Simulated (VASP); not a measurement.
# AlOs (Fm-3m) in VASP: relaxation of cell and atoms with r2SCAN

Aim: the relaxation of cell and atoms of AlOs with r2SCAN.

All numbers are computed with VASP 6.6.1; they aren't measurements. Logs are shortened: lines on timing, memory, paths and dates and some standing lists are left out, and cuts for length are marked.

### Step 1. The cell of the first run

It takes space group Fm-3m (No. 225, cubic). Conventional cell: a = 4.880 Å, b = 4.880 Å, c = 4.880 Å, α = 90.00°, β = 90.00°, γ = 90.00°. Al (site symmetry m-3m) has 6 Os at 2.44 Å within 3.2 Å. Within 3.2 Å of Os (site symmetry m-3m) lie 6 Al at 2.44 Å.

### Step 2. Relaxation of cell and atoms, r2SCAN

Contents of POSCAR:

```
AlOs
1.0
    0.0000000000      2.4400000000      2.4400000000
    2.4400000000      0.0000000000      2.4400000000
    2.4400000000      2.4400000000      0.0000000000
Al Os
1 1
Direct
    0.0000000000      0.0000000000      0.0000000000
    0.5000000000      0.5000000000      0.5000000000
```

Contents of INCAR.step1:

```
PREC = Accurate
ENCUT = 660
ISMEAR = -1
SIGMA = 0.1
LREAL = F
LASPH = T
NELM = 120
GGA = PE
ALGO = Normal
EDIFF = 1E-5
LWAVE = T
LCHARG = F
GGA_COMPAT = F
IBRION = 2
ISIF = 3
EDIFFG = -0.005
NELMIN = 4
NSW = 100
```

Contents of INCAR.step2:

```
PREC = Accurate
ENCUT = 660
EDIFF = 1E-7
ISMEAR = -1
SIGMA = 0.1
LREAL = F
LASPH = T
NELM = 120
ALGO = Normal
ISIF = 3
LWAVE = F
LCHARG = F
METAGGA = R2SCAN
LMIXTAU = T
IBRION = 2
NSW = 60
EDIFFG = -0.01
ISTART = 1
GGA_COMPAT = F
NELMIN = 4
```

Contents of KPOINTS:

```
regular mesh
0
Gamma
  7 7 7
```

Potentials or basis: VASP PAW PBE potentials, release 64 (Al, Os).

On the command line:

```
cat potpaw_PBE.64/Al/POTCAR potpaw_PBE.64/Os/POTCAR > POTCAR
cp INCAR.step1 INCAR
mpirun -np 1 vasp_std > vasp.out
cp INCAR.step2 INCAR
mpirun -np 1 vasp_std > vasp.out
```

OUTCAR:

```text
PREC = Accurate
   ENCUT = 660
   EDIFF = 1E-7
   ISMEAR = -1
   LREAL = F
   LASPH = T
   NELM = 120
   ISIF = 3
   METAGGA = R2SCAN
   IBRION = 2
   NSW = 60
   EDIFFG = -0.01
   ISTART = 1
   NELMIN = 4

 ion  position               nearest neighbor table
   1  0.000  0.000  0.000-   2 2.44   2 2.44   2 2.44   2 2.44   2 2.44   2 2.44
   2  0.500  0.500  0.500-   1 2.44   1 2.44   1 2.44   1 2.44   1 2.44   1 2.44

  LATTYP: Found a face centered cubic cell.
 ALAT       =     4.8800000000

  Lattice vectors:

 A1 = (   0.0000000000,   2.4400000000,   2.4400000000)
 A2 = (   2.4400000000,   0.0000000000,   2.4400000000)
 A3 = (   2.4400000000,   2.4400000000,   0.0000000000)

Analysis of symmetry for initial positions (statically):
=====================================================================
 Subroutine PRICEL returns:
 Original cell was already a primitive cell.

 Routine SETGRP: Setting up the symmetry group for a
 face centered cubic supercell.

 Subroutine GETGRP returns: Found 48 space group operations
 (whereof 48 operations were pure point group operations)
 out of a pool of 48 trial point group operations.

The static configuration has the point symmetry O_h .

Analysis of symmetry for dynamics (positions and initial velocities):
=====================================================================
 Subroutine PRICEL returns:
 Original cell was already a primitive cell.

 Routine SETGRP: Setting up the symmetry group for a
 face centered cubic supercell.

 Subroutine GETGRP returns: Found 48 space group operations
 (whereof 48 operations were pure point group operations)
 out of a pool of 48 trial point group operations.

The dynamic configuration has the point symmetry O_h .

 Subroutine INISYM returns: Found 48 space group operations
 (whereof 48 operations are pure point group operations),
 and found     1 'primitive' translations

----------------------------------------------------------------------------------------

                                     Primitive cell

  volume of cell :      29.0536

  direct lattice vectors                    reciprocal lattice vectors
     0.000000000  2.440000000  2.440000000    -0.204918033  0.204918033  0.204918033
     2.440000000  0.000000000  2.440000000     0.204918033 -0.204918033  0.204918033
     2.440000000  2.440000000  0.000000000     0.204918033  0.204918033 -0.204918033

  length of vectors
     3.450681092  3.450681092  3.450681092     0.354928444  0.354928444  0.354928444

  position of ions in fractional coordinates (direct lattice)
     0.000000000  0.000000000  0.000000000
     0.500000000  0.500000000  0.500000000

  ion indices of the primitive-cell ions
   primitive index   ion index
                 1           1
                 2           2

----------------------------------------------------------------------------------------

 KPOINTS: regular mesh

Automatic generation of k-mesh.
 Grid dimensions read from file:
 generate k-points for:    7    7    7

 Generating k-lattice:

  Cartesian coordinates                     Fractional coordinates (reciprocal lattice)
    -0.029274005  0.029274005  0.029274005     0.142857143  0.000000000  0.000000000
     0.029274005 -0.029274005  0.029274005     0.000000000  0.142857143  0.000000000
     0.029274005  0.029274005 -0.029274005     0.000000000  0.000000000  0.142857143

  Length of vectors
     0.050704063  0.050704063  0.050704063

  Shift w.r.t. Gamma in fractional coordinates (k-lattice)
     0.000000000  0.000000000  0.000000000

 Subroutine IBZKPT returns following result:
 ===========================================

 Found     20 irreducible k-points:

 Following reciprocal coordinates:
            Coordinates               Weight
  0.000000  0.000000  0.000000      1.000000
  0.142857  0.000000  0.000000      8.000000
  0.285714  0.000000  0.000000      8.000000
  0.428571  0.000000  0.000000      8.000000
  0.142857  0.142857  0.000000      6.000000
  0.285714  0.142857  0.000000     24.000000
[... 12 lines left out ...]
 -0.428571  0.428571  0.142857     24.000000
 -0.285714  0.428571  0.142857     24.000000
   k-points           NKPTS =     20   k-points in BZ     NKDIM =     20   number of bands    NBANDS=      9
   number of dos      NEDOS =    301   number of ions     NIONS =      2
   total plane-waves  NPLWV =  27000
   dimension x,y,z NGX =    30 NGY =   30 NGZ =   30
   dimension x,y,z NGXF=    60 NGYF=   60 NGZF=   60
   ions per type =               1   1
   NGX,Y,Z   is equivalent  to a cutoff of  14.45, 14.45, 14.45 a.u.
   NGXF,Y,Z  is equivalent  to a cutoff of  28.91, 28.91, 28.91 a.u.
 SYSTEM =  unknown system
   PREC   = accura    normal or accurate (medium, high low for compatibility)
   ISTART =      1    job   : 0-new  1-cont  2-samecut
   ICHARG =      0    charge: 1-file 2-atom 10-const
   ISPIN  =      1    spin polarized calculation?
   LNONCOLLINEAR =      F non collinear calculations
   LSORBIT =      F    spin-orbit coupling
   LASPH  =      T    aspherical Exc in radial PAW
   ENCUT  =  660.0 eV  48.51 Ry    6.96 a.u.   7.23  7.23  7.23*2*pi/ulx,y,z
   NELM   =    120;   NELMIN=  4; NELMDL=  0     # of ELM steps
   EDIFF  = 0.1E-06   stopping-criterion for ELM
   LREAL  =      F    real-space projection
   EDIFFG = -.1E-01   stopping-criterion for IOM
   NSW    =     60    number of steps for IOM
   IBRION =      2    ionic relax: 0-MD 1-quasi-New 2-CG
   NFREE  =      1    steps in history (QN), initial steepest desc. (CG)
   ISIF   =      3    stress and relaxation
   ISYM   =      2    0-nonsym 1-usesym 2-fastsym
   POTIM  = 0.5000    time-step for ionic-motion
   TEBEG  =    0.0;   TEEND  =   0.0 temperature during run
   PSTRESS=    0.0 pullay stress
   NELECT =      11.0000    total number of electrons
   NUPDOWN=      -1.0000    fix difference up-down
   EMIN   =  10.00;   EMAX   =-10.00  energy-range for DOS
   EFERMI =   0.00;   METHOD = LEGACY
   ISMEAR =    -1;   SIGMA  =   0.10  broadening in eV -4-tet -1-fermi 0-gaus
   EFERMI_NEDOS =   21; number of points for ismear=-14 and -15
   IALGO  =     38    algorithm
   IMIX   =      4    mixing-type and parameters
     AMIX     =   0.40;   BMIX     =  1.00
     AMIX_MAG =   1.60;   BMIX_MAG =  1.00
  volume/ion in A,a.u.               =      14.53        98.03
  Fermi-wavevector in a.u.,A,eV,Ry     =   1.184330  2.238058 19.084028  1.402636
  Thomas-Fermi vector in A             =   2.320546
   LORBIT       =      0    0 simple, 1 ext, 2 COOP (PROOUT), +10 PAW based schemes
   METAGGA = R2SCAN    functional components
   LHFCALC =     F    Hartree Fock is set to
   AEXX    =    0.0000 exact exchange contribution
   IVDW    =     0    specifies the selected vdW correction
   LEPSILON=     F    determine dielectric tensor
   LRPA    =     F    only Hartree local field effects (RPA)
 conjugate gradient relaxation of ions
 non-spin polarized calculation
  energy-cutoff  :      660.00
  volume of cell :       29.05
 maximum number of plane-waves:      1139
 NGX is ok and might be reduce to    30
   NGX = 15   NGY = 15   NGZ = 15

--------------------------------------- Ionic step        1  -------------------------------------------

 number of electron      11.0000000 magnetization

 Free energy of the ion-electron system (eV)
  ---------------------------------------------------
  ext. energy  EPLUGINS =         0.00000000
  ---------------------------------------------------
  free energy    TOTEN  =       -58.15380948 eV

  energy without entropy =      -58.07059623  energy(sigma->0) =      -58.11220286

------------------------ aborting loop because EDIFF is reached ----------------------------------------

  FORCE on cell =-STRESS in cart. coord.  units (eV):
  Direction    XX          YY          ZZ          XY          YZ          ZX
  --------------------------------------------------------------------------------------
  -------------------------------------------------------------------------------------
  Total        2.7673859      2.7673859      2.7673859      0.0000000      0.0000000     -0.0000000
  in kB      152.6092388    152.6092388    152.6092388      0.0000000      0.0000000     -0.0000000
  external PRESSURE =     152.6092388 kB  Pullay stress =       0.0000000 kB

 VOLUME and BASIS-vectors are now :
 -----------------------------------------------------------------------------
  energy-cutoff  :      660.00
  volume of cell :       29.05
      direct lattice vectors                 reciprocal lattice vectors
     0.000000000  2.440000000  2.440000000    -0.204918033  0.204918033  0.204918033
     2.440000000  0.000000000  2.440000000     0.204918033 -0.204918033  0.204918033
     2.440000000  2.440000000  0.000000000     0.204918033  0.204918033 -0.204918033
[... 73 lines left out ...]
 POSITION                                       TOTAL-FORCE (eV/Angst)
 -----------------------------------------------------------------------------------
      0.00000      0.00000      0.00000         0.000000     -0.000000     -0.000000
      2.50486      2.50486      2.50486        -0.000000      0.000000      0.000000
 -----------------------------------------------------------------------------------
    total drift:                               -0.000000     -0.000000      0.000000

  FREE ENERGIE OF THE ION-ELECTRON SYSTEM (eV)
  ---------------------------------------------------
  free  energy   TOTEN  =       -58.2565021584 eV

  energy  without entropy=      -58.1626144492  energy(sigma->0) =      -58.20955830

--------------------------------------- Ionic step        4  -------------------------------------------

 number of electron      10.9999999 magnetization

 Free energy of the ion-electron system (eV)
  ---------------------------------------------------
  ext. energy  EPLUGINS =         0.00000000
  ---------------------------------------------------
  free energy    TOTEN  =       -58.25659419 eV

  energy without entropy =      -58.16301881  energy(sigma->0) =      -58.20980650

 E-fermi :   7.2089     XC(G=0): -12.7044

 val. band max:        7.2037604870   @ k =  -0.4286   0.4286   0.0000
 cond. band min:       7.2350875436   @ k =  -0.4286   0.4286   0.1429
 fundamental gap:      0.0313270566
 Fermi energy:         7.2089473503

 k-point     1 :       0.0000    0.0000    0.0000
  band No.  band energies     occupation
      1      -3.2565      2.00000
      2       4.8963      2.00000
      3       4.8963      2.00000
      4       4.8963      2.00000
      5       5.2454      2.00000
      6       5.2454      2.00000
      7      13.9297      0.00000
      8      13.9298      0.00000
      9      13.9298      0.00000

 k-point     2 :       0.1429    0.0000    0.0000
  band No.  band energies     occupation
      1      -2.7979      2.00000
      2       4.5854      2.00000
      3       4.8505      2.00000
      4       4.8505      2.00000
      5       5.3114      2.00000
      6       5.3114      2.00000
      7      12.7668      0.00000
      8      14.5639      0.00000
      9      14.5639      0.00000
[... 236 lines left out ...]
 POSITION                                       TOTAL-FORCE (eV/Angst)
 -----------------------------------------------------------------------------------
      0.00000      0.00000      0.00000         0.000000      0.000000      0.000000
      2.50299      2.50299      2.50299        -0.000000     -0.000000     -0.000000
 -----------------------------------------------------------------------------------
    total drift:                               -0.000000     -0.000000      0.000000

  FREE ENERGIE OF THE ION-ELECTRON SYSTEM (eV)
  ---------------------------------------------------
  free  energy   TOTEN  =       -58.2565941921 eV

  energy  without entropy=      -58.1630188146  energy(sigma->0) =      -58.20980650

 reached required accuracy - stopping structural energy minimisation
```

It took 2.9 min on 1 thread of Intel Xeon Platinum 8259CL at 2.50GHz (Skylake/Cascade Lake), shared host; peak memory 0.18 GiB.

What came out:

| Item | Value |
| --- | --- |
| Free energy | -58.2566 eV |
| Relaxed volume | 15.68 Å³/atom |
| Relaxed cell | a = 3.540 Å, b = 3.540 Å, c = 3.540 Å, α = 60.00°, β = 60.00°, γ = 60.00° |
| Space group after relaxing (to 0.1 Å) | Fm-3m (No. 225) |
| Energy gained by relaxing | 51.4 meV/atom |
| Ionic steps | 4 |
| Pressure after relaxing | 0.0 GPa |
| Band gap on the k mesh | zero (an odd number of electrons rules out a gap without spin polarisation) |

The path:
```tsv
step	energy change (eV)	largest force (eV/Å)	pressure (GPa)	volume (Å³)
1	0.0000	0.0000	15.26	29.05
2	0.1070	0.0000	-15.47	35.27
3	-0.1027	0.0000	-0.42	31.43
4	-0.1028	0.0000	-0.03	31.36
```

Final structure:
```
Al Os
1.0
     0.00000    2.50299    2.50299
     2.50299    0.00000    2.50299
     2.50299    2.50299    0.00000
Al Os
1 1
Direct
  0.00000 0.00000 0.00000
  0.50000 0.50000 0.50000
```

Levels at points of the mesh, in eV from the Fermi level:
| k point | band 2 | band 3 | band 4 | band 5 | band 6 | band 7 | band 8 | band 9 |
| --- | --- | --- | --- | --- | --- | --- | --- | --- |
| (0.00, 0.00, 0.00) | -2.31 | -2.31 | -2.31 | -1.96 | -1.96 | 6.72 | 6.72 | 6.72 |

Caveat: the PAW data sets were made with another functional, which shifts forces and pressure a little; spin-orbit coupling is left out, which moves the levels of the heavy elements.
